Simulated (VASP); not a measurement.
Here is the system:

```xyz
8
Lattice="5.4707 0.0000 0.0000 0.0000 5.4707 0.0000 0.0000 0.0000 5.4707" Properties=species:S:1:pos:R:3 pbc="T T T"
Zn     5.4707     5.4707     0.0000
Zn     2.7354     2.7354     5.4707
Zn     2.7354     0.0000     2.7354
S      1.4370     1.2984     1.2984
S      4.0337     4.1723     1.2984
S      4.0337     1.2984     4.1723
S      1.4370     4.1723     4.1723
Cd     5.4707     2.7354     2.7354
```

Computed with PBEsol GGA, VASP's PBE PAW potentials (set 64) (plane waves; VASP). Settings: 400 eV cut-off, 5×5×5 Γ-centred mesh, tetrahedra with Blöchl corrections, potentials Zn S Cd.

Problem. Tabulate the total density of states (states/eV per cell) against energy (eV; zero at the valence-band maximum or, without a gap, the Fermi level).

Solution. 
```
E (eV) | DOS (states/eV)
    -9.99 |  0.00
    -9.65 |  0.00
    -9.21 |  0.00
    -8.87 |  0.00
    -8.42 |  0.00
    -8.09 |  0.00
    -7.64 | ######## 6.50
    -7.30 |  0.00
    -6.86 |  0.00
    -6.52 |  0.00
    -6.07 | ############################## 25.0
    -5.74 | ####################### 19.1
    -5.29 |  0.00
    -4.95 | ## 1.87
    -4.62 | ###### 4.94
    -4.17 | ### 2.26
    -3.83 | #### 2.92
    -3.38 | ## 1.99
    -3.05 | #### 3.09
    -2.60 | ###### 5.19
    -2.26 | ###### 5.12
    -1.82 | ######### 7.88
    -1.48 | ########## 8.11
    -1.03 | ###### 4.80
    -0.70 | ####### 5.98
    -0.25 | ## 1.60
     0.09 |  0.00
     0.42 |  0.00
     0.87 |  0.00
     1.21 |  0.00
     1.65 |  0.00
     1.99 |  0.01
     2.44 |  0.08
     2.77 |  0.29
     3.22 | # 0.98
     3.56 | ### 2.86
     4.00 | ###### 5.30
     4.34 | ######## 6.97
     4.79 | ###### 4.98
     5.12 | ### 2.21
```
Each row is the density of states at a single energy, not an average over the interval between rows. The narrow Zn 3d and Cd 4d peaks are therefore only partly caught, and their heights and electron counts can't be read from the table.

Within 2 eV below the valence-band maximum the largest weight inside VASP's projection spheres is S p.

The structure was generated: CdZn3S4 was put into an ordered model structure (P-43m), which need not be its known phase. It was relaxed first.
